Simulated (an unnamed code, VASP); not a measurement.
## BiAs (zincblende type (invented)) in two plane-wave programs

One calculation is typed for both programs; each brings its own data sets. How far apart do they land? The cell is generated by rule, not measured, and may not be a known phase. The cell is taken from a series of runs on this material, whose earlier steps may have relaxed, scaled, displaced or heated it; both programs get it as it stands.

Calculated with the unnamed code; plane waves, with VASP 6.6.1 beside it; PBE.

### Step 1. The structure

It takes space group F-43m (No. 216, cubic). The conventional cell has a = 6.235 Å, b = 6.235 Å, c = 6.235 Å, α = 90.00°, β = 90.00°, γ = 90.00°. Nearest to As lie 4 Bi at 2.70 Å. Bi has 4 As at 2.70 Å nearest. Farther neighbours are not listed.

Structure file:

```xyz
2
Lattice="0.0000 3.1177 3.1177 3.1177 0.0000 3.1177 3.1177 3.1177 0.0000" Properties=species:S:1:pos:R:3 pbc="T T T"
As    0.0000    0.0000    0.0000
Bi    4.6765    4.6765    4.6765
```

### Step 2. VASP: relaxation of cell and atoms, PBE

The relaxed volume is the usual yardstick between codes: in a stiff, nearly cubic crystal its relative difference is about their pressure difference at one cell divided by the bulk modulus.

Lines of VASP's logs that name or quote its potential files are left out.

Input file INCAR:

```
PREC = Accurate
ENCUT = 600
EDIFF = 1E-7
ISMEAR = 0
SIGMA = 0.1
LREAL = F
LASPH = T
NELM = 100
ALGO = Normal
ISIF = 3
LWAVE = F
LCHARG = F
GGA = PE
IBRION = 2
NSW = 100
EDIFFG = -0.05
```

Input file POSCAR:

```
BiAs
1.0
    0.0000000000      3.1176900000      3.1176900000
    3.1176900000      0.0000000000      3.1176900000
    3.1176900000      3.1176900000      0.0000000000
As Bi
1 1
Direct
    0.0000000000      0.0000000000      0.0000000000
    0.7500000000      0.7500000000      0.7500000000
```

Input file KPOINTS:

```
regular mesh
0
Gamma
  6 6 6
```

PAW data sets: As and Bi_d (PBE family, release 64).

Run with:

```
$ mpirun -np 1 vasp_std > vasp.out
```

Numbers of over 12 decimals in the logs are rounded to 6 here.

Output:

```text
[banner, memory and clock lines left out]
POSCAR found type information on POSCAR AsBi
 POSCAR found :  2 types and       2 ions
 LDA part: xc-table for (Slater+PW92), standard interpolation
 POSCAR, INCAR and KPOINTS ok, starting setup
 FFT: planning ... GRIDC
 FFT: planning ... GRID_SOFT
 FFT: planning ... GRID
 WAVECAR not read
 entering main loop
N       E                     dE             d eps       ncg     rms          rms(c)
DAV:   1     0.152988805710E+03    0.15299E+03   -0.11397E+04   448   0.165E+03
DAV:   2     0.379694794445E+01   -0.14919E+03   -0.14721E+03   466   0.385E+02
DAV:   3    -0.757899920237E+01   -0.11376E+02   -0.11214E+02   604   0.105E+02
DAV:   4    -0.783629678091E+01   -0.25730E+00   -0.25713E+00   510   0.178E+01
DAV:   5    -0.784423018832E+01   -0.79334E-02   -0.79333E-02   654   0.292E+00    0.302E+00
DAV:   6    -0.763400996236E+01    0.21022E+00   -0.58124E-01   600   0.457E+00    0.179E+00
DAV:   7    -0.762315291525E+01    0.10857E-01   -0.92721E-02   502   0.153E+00    0.752E-01
DAV:   8    -0.762116581899E+01    0.19871E-02   -0.89611E-03   564   0.893E-01    0.177E-01
DAV:   9    -0.762120665511E+01   -0.40836E-04   -0.11679E-03   520   0.266E-01    0.545E-02
DAV:  10    -0.762121356176E+01   -0.69066E-05   -0.27139E-04   614   0.145E-01    0.210E-02
DAV:  11    -0.762121689608E+01   -0.33343E-05   -0.30936E-05   570   0.499E-02    0.112E-02
DAV:  12    -0.762121873286E+01   -0.18368E-05   -0.10464E-05   528   0.332E-02    0.360E-03
DAV:  13    -0.762121888804E+01   -0.15518E-06   -0.75157E-07   502   0.651E-03    0.124E-03
DAV:  14    -0.762121883328E+01    0.54752E-07   -0.14234E-07   320   0.587E-03
   1 F= -.76212188E+01 E0= -.76194281E+01  d E =-.762122E+01
       N       E                     dE             d eps       ncg     rms          rms(c)
DAV:   1    -0.273138399691E+02   -0.19693E+02   -0.82343E+02   556   0.649E+02    0.213E+01
DAV:   2    -0.127647232097E+02    0.14549E+02   -0.40625E+01   520   0.892E+01    0.107E+01
DAV:   3    -0.810376040932E+01    0.46610E+01   -0.22537E+01   526   0.622E+01    0.251E+00
DAV:   4    -0.804900995842E+01    0.54750E-01   -0.76792E-01   460   0.815E+00    0.133E+00
DAV:   5    -0.801403717362E+01    0.34973E-01   -0.13189E-01   534   0.390E+00    0.301E-01
DAV:   6    -0.801056730355E+01    0.34699E-02   -0.12957E-02   482   0.893E-01    0.199E-01
DAV:   7    -0.800982691398E+01    0.74039E-03   -0.50628E-03   590   0.908E-01    0.509E-02
DAV:   8    -0.800998503439E+01   -0.15812E-03   -0.91483E-04   472   0.371E-01    0.185E-02
DAV:   9    -0.801000708504E+01   -0.22051E-04   -0.64887E-05   502   0.931E-02    0.815E-03
DAV:  10    -0.801000508466E+01    0.20004E-05   -0.20091E-05   496   0.262E-02    0.387E-03
DAV:  11    -0.801000498203E+01    0.10262E-06   -0.17068E-06   560   0.160E-02    0.112E-03
DAV:  12    -0.801000494992E+01    0.32116E-07   -0.84137E-08   392   0.366E-03
   2 F= -.80100049E+01 E0= -.80087485E+01  d E =-.388786E+00
       N       E                     dE             d eps       ncg     rms          rms(c)
DAV:   1    -0.115954017635E+02   -0.35854E+01   -0.84845E+01   544   0.127E+02    0.996E+00
DAV:   2    -0.862771183792E+01    0.29677E+01   -0.66646E+00   544   0.438E+01    0.384E+00
DAV:   3    -0.813910853436E+01    0.48860E+00   -0.20295E+00   538   0.215E+01    0.539E-01
DAV:   4    -0.814730130434E+01   -0.81928E-02   -0.63999E-02   494   0.218E+00    0.391E-01
DAV:   5    -0.815208049131E+01   -0.47792E-02   -0.10967E-02   626   0.909E-01    0.170E-01
DAV:   6    -0.815315909764E+01   -0.10786E-02   -0.33005E-03   514   0.443E-01    0.482E-02
DAV:   7    -0.815313659218E+01    0.22505E-04   -0.35578E-04   472   0.155E-01    0.154E-02
DAV:   8    -0.815315143980E+01   -0.14848E-04   -0.69137E-05   520   0.105E-01    0.676E-03
DAV:   9    -0.815315628554E+01   -0.48457E-05   -0.88845E-06   460   0.178E-02    0.184E-03
DAV:  10    -0.815315645895E+01   -0.17341E-06   -0.42533E-07   562   0.920E-03    0.104E-03
DAV:  11    -0.815315668197E+01   -0.22301E-06   -0.75328E-08   352   0.265E-03    0.226E-04
DAV:  12    -0.815315671977E+01   -0.37800E-07   -0.18191E-08   272   0.206E-03
   3 F= -.81531567E+01 E0= -.81518558E+01  d E =-.531938E+00
[... lines that VASP prints between these steps are left out, but for these:]
 reached required accuracy - stopping structural energy minimisation
```

From OUTCAR (step 2):

```text
 ion  position               nearest neighbor table
   1  0.000  0.000  0.000-   2 2.70   2 2.70   2 2.70   2 2.70
   2  0.750  0.750  0.750-   1 2.70   1 2.70   1 2.70   1 2.70

----------------------------------------------------------------------------------------

  volume of cell :      60.6078

  direct lattice vectors                    reciprocal lattice vectors
     0.000000000  3.117690000  3.117690000    -0.160375150  0.160375150  0.160375150
     3.117690000  0.000000000  3.117690000     0.160375150 -0.160375150  0.160375150
     3.117690000  3.117690000  0.000000000     0.160375150  0.160375150 -0.160375150

 Following reciprocal coordinates:
            Coordinates               Weight
  0.000000  0.000000  0.000000      1.000000
  0.166667  0.000000  0.000000      8.000000
  0.333333  0.000000  0.000000      8.000000
  0.500000  0.000000  0.000000      4.000000
  0.166667  0.166667  0.000000      6.000000
  0.333333  0.166667  0.000000     24.000000
  0.500000  0.166667  0.000000     24.000000
 -0.333333  0.166667  0.000000     24.000000
 -0.166667  0.166667  0.000000     12.000000
  0.333333  0.333333  0.000000      6.000000
  0.500000  0.333333  0.000000     24.000000
 -0.333333  0.333333  0.000000     12.000000
  0.500000  0.500000  0.000000      3.000000
  0.500000  0.333333  0.166667     24.000000
 -0.333333  0.333333  0.166667     24.000000
 -0.333333  0.500000  0.166667     12.000000
   k-points           NKPTS =     16   k-points in BZ     NKDIM =     16   number of bands    NBANDS=     14
   number of dos      NEDOS =    301   number of ions     NIONS =      2
   total plane-waves  NPLWV =  46656
   dimension x,y,z NGX =    36 NGY =   36 NGZ =   36
   dimension x,y,z NGXF=    72 NGYF=   72 NGZF=   72
   ions per type =               1   1
   NGX,Y,Z   is equivalent  to a cutoff of  13.57, 13.57, 13.57 a.u.
   NGXF,Y,Z  is equivalent  to a cutoff of  27.15, 27.15, 27.15 a.u.
 SYSTEM =  unknown system
   PREC   = accura    normal or accurate (medium, high low for compatibility)
[...]
band No.  band energies     occupation
      1     -19.5417      2.00000
      2     -19.5373      2.00000
      3     -19.5373      2.00000
      4     -19.5229      2.00000
      5     -19.5229      2.00000
      6      -8.7193      2.00000
      7      -5.2422      2.00000
      8       1.1237      2.00000
      9       1.1842      2.00000
     10       1.1842      2.00000
     11       5.2635      0.00000
     12       5.2635      0.00000
     13       6.1950      0.00000
     14       9.1715      0.00000

 k-point     4 :       0.5000    0.0000    0.0000
  band No.  band energies     occupation
      1     -19.5422      2.00000
      2     -19.5366      2.00000
      3     -19.5366      2.00000
      4     -19.5224      2.00000
      5     -19.5224      2.00000
      6      -8.3434      2.00000
      7      -5.8766      2.00000
      8       0.9085      2.00000
      9       1.0269      2.00000
     10       1.0269      2.00000
     11       5.4250      0.00000
     12       5.4250      0.00000
     13       7.4088      0.00000
     14       9.2916      0.00000

 k-point     5 :       0.1667    0.1667    0.0000
  band No.  band energies     occupation
      1     -19.5422      2.00000
      2     -19.5380      2.00000
      3     -19.5380      2.00000
      4     -19.5241      2.00000
      5     -19.5228      2.00000
      6      -9.1549      2.00000
      7      -4.3027      2.00000
      8       1.1977      2.00000
      9       1.1977      2.00000
     10       2.4369      2.00000
     11       3.6958      0.02874
     12       5.3241      0.00000
     13       5.3241      0.00000
     14       8.7663      0.00000

 k-point     6 :       0.3333    0.1667    0.0000
  band No.  band energies     occupation
      1     -19.5433      2.00000
      2     -19.5364      2.00000
      3     -19.5360      2.00000
      4     -19.5242      2.00000
      5     -19.5221      2.00000
      6      -8.7323      2.00000
      7      -5.1815      2.00000
      8       0.5262      2.00000
      9       0.8183      2.00000
     10       2.5453      2.00000
     11       4.0439      0.00000
     12       5.9786      0.00000
     13       6.1294      0.00000
     14       8.9525      0.00000

------------------------ aborting loop because EDIFF is reached ----------------------------------------

  FORCE on cell =-STRESS in cart. coord.  units (eV):
  Direction    XX          YY          ZZ          XY          YZ          ZX
  --------------------------------------------------------------------------------------
  augment   130.88908   130.88908   130.88908     0.00001     0.00001     0.00001
  -------------------------------------------------------------------------------------
  Total        0.0078757      0.0078757      0.0078757     -0.0000000      0.0000000      0.0000000
  in kB        0.1668710      0.1668710      0.1668710     -0.0000000      0.0000000      0.0000000
  external PRESSURE =       0.1668710 kB  Pullay stress =       0.0000000 kB

 VOLUME and BASIS-vectors are now :
 -----------------------------------------------------------------------------
  energy-cutoff  :      600.00
  volume of cell :       75.62
      direct lattice vectors                 reciprocal lattice vectors
    -0.000000000  3.356319744  3.356319744    -0.148972696  0.148972696  0.148972696
     3.356319744  0.000000000  3.356319744     0.148972696 -0.148972696  0.148972696
     3.356319744  3.356319744  0.000000000     0.148972696  0.148972696 -0.148972696

 POSITION                                       TOTAL-FORCE (eV/Angst)
 -----------------------------------------------------------------------------------
      0.00000      0.00000      0.00000         0.000000     -0.000000      0.000000
      5.03448      5.03448      5.03448         0.000000      0.000000     -0.000000
 -----------------------------------------------------------------------------------
    total drift:                               -0.000000     -0.000000     -0.000000

  FREE ENERGIE OF THE ION-ELECTRON SYSTEM (eV)
  ---------------------------------------------------
  free  energy   TOTEN  =        -8.1531567198 eV

  energy  without entropy=       -8.1505549063  energy(sigma->0) =       -8.15185581

 reached required accuracy - stopping structural energy minimisation

[... 10 further parts left out ...]
```

### Step 3. The unnamed code: relaxation of cell and atoms, PBE

The unnamed code runs on its default PAW (the set named soft_2) files.

The same cell, functional, mesh and smearing now go to the unnamed code, which takes its cutoff from its data sets.

Input file input.yaml:

```yaml
crystal:
  lattice:
    - [0.0, 3.11769, 3.11769]
    - [3.11769, 0.0, 3.11769]
    - [3.11769, 3.11769, 0.0]
  atoms:
    - { symbol: As, position: [0.0, 0.0, 0.0] }
    - { symbol: Bi, position: [0.75, 0.75, 0.75] }
kpoints:
  mp_grid: { grid: [6, 6, 6] }
hamiltonian:
  xc: pbe
scf:
  occupations: { method: gaussian, width: 0.1 }
output:
  forces: true
  stress: true
  eigenvalues: true
relax:
  adjacent_minimum: "off"
  f_tol: 0.05
  max_steps: 80
  cell: { stress_tol: 0.5 }
```

Run with:

```
$ dft run input.yaml --threads 2 --pin off --max-ram 5120MiB --backend cpu --events-out ev --progress --plain --runs-dir out
```

Output:

```text
The last accepted step is kept in <dir> (removed where the run ends without a failure and the disk answers)
Engine: dft, x86_64-unknown-linux-gnu
Pseudopotentials: kind: paw
Pseudopotential: As, paw, valence charge 15, recommended cutoff 420 eV (normal), As.paw
Pseudopotential: Bi, paw, valence charge 15, recommended cutoff 420 eV (normal), Bi.paw
Functional definition: PBE
  parameter kappa = 0.804
  parameter beta = 0.066725
  exchange = pbe_x(kappa = kappa, mu = beta*pi^2/3)
  correlation = pbe_c(beta = beta)
Crystal: 2 atoms, lattice volume = 60.608 Å³
Basis set: ecut = 420 eV, 1243 PW (Γ), exchange–correlation on 60×60×60 points (8 copies of the dense FFT grid, shifted against one another)
Bands: 19, of which v1, the nominal top of the filled ones, is band 15 counted from 1 (14 counted from 0)
Symmetry: 24 space group operations
Space group: F-43m (ITA 216), of the structure as read, at distance tolerance 3.9e-5 Å
k-points: 16 of 216 (time reversal used)
Non-local potential: As, projectors of the file, l = 0: 2, l = 1: 2, l = 2: 3, l = 3: 1
Non-local potential: Bi, projectors of the file, l = 0: 2, l = 1: 2, l = 2: 2, l = 3: 2
PAW form: soft (Blöchl's): semilocal exchange-correlation on the pseudo side does not see the compensation charge
PAW one-centre angular grid: As, 590 points (default); XC on 64 Gauss nodes
PAW one-centre angular grid: Bi, 590 points (default); XC on 64 Gauss nodes
Initial density: superposition of atomic densities (neutral atoms: chi_scale 0, normalization atom), corrected by the library's trained network
Initial wavefunctions: pseudopotential atomic-orbital guess
Functional: x = pbe(κ = 0.804, μ = 0.219515), c = pbe(β = 0.066725)
SCF iter   1: F=—  HF=-17251.753198 eV  |F-HF|=—  |Δ(HF+E_count)|=         —  Δρ=1.73e-3  dr2=3.68e-3  ethr=1.77e-3  ⟨swp⟩=5.6  Hψ=1490  notcnv=0
preconditioner: auto → none  [insulator: Δε(μ)=0.256 eV  Ē_g=9.676 eV  σ=0.100 eV  W_gap=0.83  n_scr=14 (ndim 8)  ℏωp=15.1 eV  f_vac=0.058  D(μ)=0.71/eV (n_scr^D=0)  ε∞_Penn≈3.4]
SCF iter   2: F=—  HF=-17251.751998 eV  |F-HF|=—  |Δ(HF+E_count)|=   1.20e-3  Δρ=6.66e-4  dr2=3.90e-4  ethr=1.23e-5  ⟨swp⟩=2.1  Hψ=674  notcnv=0
SCF iter   3: F=—  HF=-17251.751922 eV  |F-HF|=—  |Δ(HF+E_count)|=   7.61e-5  Δρ=3.21e-4  dr2=5.02e-5  ethr=1.30e-6  ⟨swp⟩=2.0  Hψ=546  notcnv=0
SCF iter   4: F=—  HF=-17251.751984 eV  |F-HF|=—  |Δ(HF+E_count)|=   6.22e-5  Δρ=9.32e-5  dr2=5.77e-6  ethr=1.67e-7  ⟨swp⟩=3.0  Hψ=552  notcnv=0
SCF iter   5: F=—  HF=-17251.751989 eV  |F-HF|=—  |Δ(HF+E_count)|=   5.44e-6  Δρ=3.05e-5  dr2=4.93e-7  ethr=1.92e-8  ⟨swp⟩=2.0  Hψ=466  notcnv=0
SCF iter   6: F=-17251.751990 eV  HF=-17251.751990 eV  |F-HF|=4.50e-8  |Δ(HF+E_count)|=   1.07e-6  Δρ=6.56e-6  dr2=1.89e-8  ethr=3.33e-10  ⟨swp⟩=6.9  Hψ=1471  notcnv=0
SCF 1 converged in 6 iterations: F = -17251.751990 eV  dr2 = 1.89e-8
  greatest PAW one-centre occupation: 0.999 electrons in one spin orbital (limit 2), on the As atom at site 0 (counted from 0), in its partial waves of l = 2
relax step   1: F+E_penalty+E_count = -17251.75199033 eV  Δ(F+E_penalty+E_count) = +0.000e0 eV  max|allowed force component| = 9.067e-16 eV/Å  Δτ_max = 0.0000 Å  P = +13.563 GPa  Ω = 60.608 Å³  (6 SCF iters, dr2 threshold 1.00e-7 eV, accepted)
[...]
relax step   2: F+E_penalty+E_count = -17252.21845542 eV  Δ(F+E_penalty+E_count) = -4.665e-1 eV  max|allowed force component| = 5.274e-16 eV/Å  Δτ_max = 0.0000 Å  P = +3.605 GPa  Ω = 69.911 Å³  energy of the carried Pulay correction = -1.563e-3 eV  (6 SCF iters, dr2 threshold 2.00e-7 eV, accepted)
[...]
relax step   3: F+E_penalty+E_count = -17252.27330911 eV  Δ(F+E_penalty+E_count) = -5.485e-2 eV  max|allowed force component| = 3.169e-16 eV/Å  Δτ_max = 0.0000 Å  P = +0.843 GPa  Ω = 74.016 Å³  energy of the carried Pulay correction = -2.184e-3 eV  (6 SCF iters, dr2 threshold 2.00e-7 eV, accepted)
[...]
relax step   4: F+E_penalty+E_count = -17252.27694365 eV  Δ(F+E_penalty+E_count) = -3.635e-3 eV  max|allowed force component| = 3.192e-16 eV/Å  Δτ_max = 0.0000 Å  P = +0.076 GPa  Ω = 75.367 Å³  energy of the carried Pulay correction = -2.381e-3 eV  (5 SCF iters, dr2 threshold 2.00e-7 eV, accepted)
[...]
relax step   5: F+E_penalty+E_count = -17252.28035113 eV  Δ(F+E_penalty+E_count) = -3.407e-3 eV  max|allowed force component| = 3.238e-16 eV/Å  Δτ_max = 0.0000 Å  P = +0.144 GPa  Ω = 75.367 Å³  stress off target by 1.44e-1 GPa  SCF on the basis re-selected at this cell (its energy is not comparable with the rows above)  (7 SCF iters)
basis re-selected at this cell: Δ(F+E_penalty+E_count) = -3.407e-3 eV, ΔP = +0.068 GPa vs the last step (what re-selecting the basis moved, of the pressure what is left beyond the Pulay correction that the steps carried, after the strain that the cell walked since its last selection, with what the two solves' SCF thresholds leave and, on support functions, any second-order correction that the steps lacked; it is no measure of the basis error at this ecutwfc). The dense FFT grid was sized anew with the basis: this SCF ran on 32×32×32 points, the steps before it on 30×30×30, so part of this shift can come from that change (see relax.cell in the input reference). [rest of the remark cut]
SCF converged after 7 iterations
Free energy (F): -17252.280351 eV
Harris-Foulkes:  -17252.280351 eV  (|F-HF|=1.16e-10)
Internal energy: -17252.277733 eV  (E = F + TS)
E sigma→0 (E₀):  -17252.279042 eV
Entropy (-TS):   -0.002618 eV (-1.309 meV/atom)
Fermi energy:    6.667743 eV
--- Per-component energies (eV) ---
  E_band       = -443.262410
  E_kinetic    = 403.190786
  E_local      = -3968.519974  (includes V_loc(G=0)·N_el)
  E_nonlocal   = -111.092777
  E_hartree    = 1753.681846
  E_xc         = -229.791913
  E_vxc        = -222.252814  (∫ρ·V_xc dr)
  E_paw        = -12496.884976  (= ΣΔE_a)
  E_vpaw       = -51.951348  (= ΣTr[D̂ρ^β])
  E_aug_tail   = -0.000418  (compensation charges beyond the density's cutoff)
  E_ewald      = -2602.860307
  E_smearing   = -0.002618  (= −TS)
  E_closure    = -0.000000  (closes the sum)
  Σ components = -17252.280351   (vs F -17252.280351, Δ=0.00e0)
--- Forces (eV/Å), atoms counted from 1 ---
  atom   1  As     0.00000000    -0.00000000     0.00000000
  atom   2  Bi    -0.00000000     0.00000000    -0.00000000
  max |Σ_I F_I| component: 5.37e-16 eV/Å
--- Stress (GPa, compression-positive) ---
        0.144205      -0.000000      -0.000000
       -0.000000       0.144205      -0.000000
       -0.000000       0.000000       0.144205
  P = ⅓ Tr σ = 0.1442 GPa (1.442 kbar)
--- Band table (eV; the first three rows and the last of 16) ---
  k-point 0: bands = [... 11 lower, -0.4542, 4.9676, 4.9676, 4.9676, 7.4643, 7.4643, 7.4643, 10.4952]
  k-point 1: bands = [... 11 lower, -1.0068, 4.6948, 4.6948, 4.7364, 7.8552, 7.8552, 7.8621, 11.5370]
  k-point 2: bands = [... 11 lower, -2.1144, 4.2431, 4.2986, 4.2986, 8.3897, 8.3897, 9.3276, 12.2989]
  k-point 15: bands = [... 11 lower, -3.8422, 2.9518, 2.9916, 6.7174, 7.1308, 9.7931, 10.3385, 12.6308]
--- Relaxed structure (4 steps of the walk, 4 accepted, 1 SCFs on fresh bases) ---
  F+E_penalty+E_count = -17252.28035113 eV   max|allowed force component| = 3.238e-16 eV/Å   (the final SCF, on the basis selected at the relaxed cell)
  cell:  # Å, volume = 75.3672 Å³
    - [0, 3.352619, 3.352619]
    - [3.352619, 0, 3.352619]
    - [3.352619, 3.352619, 0]
  atoms:
    - { symbol: As, position: [0, 0, 0] }
    - { symbol: Bi, position: [0.75, 0.75, 0.75] }
```

The job ended after 5.6 s (2 threads of Intel Xeon 6975P-C (Granite Rapids), shared host).

### Step 4. Side by side

Known differences besides the potentials themselves: the data sets hold 30 valence electrons in the unnamed code (on its default PAW (the set named soft_2) files) and 20 in VASP; the cutoff is 420 eV in the unnamed code and 600 eV in VASP; the unnamed code adds a Pulay correction to the stress that steers its cell, VASP none. Total energies have different zeros and are not compared.

Compared:

```csv
quantity,unnamed code,VASP,difference
volume (Å³),75.37,75.62,-0.33 %
"edge a after relaxation, in the typed setting (Å)",4.741,4.747,-0.11 %
```

### Step 5. Results

```yaml
difference_in_volume_relaxation_of_cell_and_atoms_pbe: -0.33 %
```

What this shows: The difference in volume is -0.33 % (relaxation of cell and atoms, PBE), within the 1.2 % picked in this series as the mark of a large difference, as far as the stopping tolerances let one tell. The data sets hold unlike numbers of valence electrons (30 in the unnamed code and 20 in VASP), so part of the differences may come from the potentials. Such differences can come from data sets, numerical settings and the points named under the comparisons, not from the functional's error against experiment.

[Lines on the potential files, build, host, timing and source positions are cut from VASP's logs without a mark.]

[Logs are printed without paths, hosts, clocks, repeated set-up lines and the standing remarks that a program may print on its own settings, such as how far it seeks lower states.]

[Hosts, paths, dates, database ids (printed as entryN), source tags and the programs' standing remarks are cut or masked in the printed files.]

[VASP runs that did not converge can be left out without a line of their own.]
